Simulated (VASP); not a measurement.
Given:

```
CELL_PARAMETERS angstrom
      1.12778    -1.95337     0.00000
      1.12778     1.95337     0.00000
      0.00000     0.00000     3.56743
ATOMIC_POSITIONS crystal
  Be 0.33333 0.66667 0.25000
  Be 0.66667 0.33333 0.75000
```

Method: PBEsol GGA, VASP's PBE PAW potentials (set 64) (plane waves; VASP). Settings: 500 eV cut-off, 18×18×10 Γ-centred mesh, first-order Methfessel-Paxton smearing of 0.10 eV, potentials Be.

Energy and stress use the plane-wave basis of the starting cell.

### Question
The ions, cell shape and volume at an external pressure of 5.0 GPa are relaxed. Give the cell that the relaxation ends in.

### Answer

```
CELL_PARAMETERS angstrom
      1.11329    -1.92828     0.00000
      1.11329     1.92828     0.00000
      0.00000     0.00000     3.52329
ATOMIC_POSITIONS crystal
  Be 0.33333 0.66667 0.25000
  Be 0.66667 0.33333 0.75000
```
Space group P6_3/mmc (194), at a tolerance of 0.03 Å.

### Question
How do energy and volume change from the first to the last step?

### Answer
The energy (σ→0) changes by +4.4 meV/atom and the volume by -3.8 %, in 3 ionic steps.

The compound is Be in the hcp structure. This run relaxes it under an external pressure of 5 GPa. It stops with the mean pressure on target but the stress uneven (4.8 GPa in the plane, 5.4 GPa along c), so c/a isn't fully relaxed. Symmetry was kept, so distortions that lower it aren't found.
